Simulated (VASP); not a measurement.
Here is a VASP 6.6.1 calculation.

Contents of INCAR:

```
ALGO = Normal ; EDIFF = 1E-7
ENCUT = 520 ; GGA = PE
ISIF = 2 ; ISMEAR = -1
LASPH = T ; LCHARG = T
LELF = T ; LREAL = F
LVHAR = T ; LWAVE = F
NBANDS = 37 ; NELM = 100
PREC = Accurate ; SIGMA = 0.05
```

Contents of KPOINTS:

```
k-points
0
Gamma
  9 9 3
```

POSCAR

```
TiOs2
1.0
    3.0219258000      0.0000000000      0.0000000000
    0.0000000000      3.0219258000      0.0000000000
    0.0000000000      0.0000000000      9.1458031700
Ti Os
2 4
Direct
    0.0000000000      0.5000000000      0.6478056900
    0.5000000000      0.0000000000      0.3521943100
    0.5000000000      0.0000000000      0.7668342600
    0.0000000000      0.5000000000      0.2331657400
    0.0000000000      0.5000000000      0.9256590600
    0.5000000000      0.0000000000      0.0743409400
```

Potentials or basis: VASP PAW PBE potentials, release 64 (Ti_sv, Os).

Launch:

```sh
$ cat potpaw_PBE.64/Ti_sv/POTCAR potpaw_PBE.64/Os/POTCAR > POTCAR
$ mpirun -np 1 vasp_std > vasp.out
```

What does it give for the band gap on the k mesh?

None (metal or under the smearing width).

Predict the largest force.

5.740 eV/Å.

Stress tensor (GPa, compression positive):
```
66.66  0.00  0.00
 0.00 66.66  0.00
 0.00  0.00 59.43
```

Caveat: the pressure on the cell as given is tens of GPa; forces of over 1 eV/Å show positions far from the minimum, so gaps and moduli don't describe the material at rest. The run has no spin-orbit coupling, so splittings on Os are missing.

Time and hardware: the PBE single point behind this (6 atoms in its input) took 82 s on one MPI rank of AMD EPYC 9R45 (Zen 5). The host was shared with other jobs.
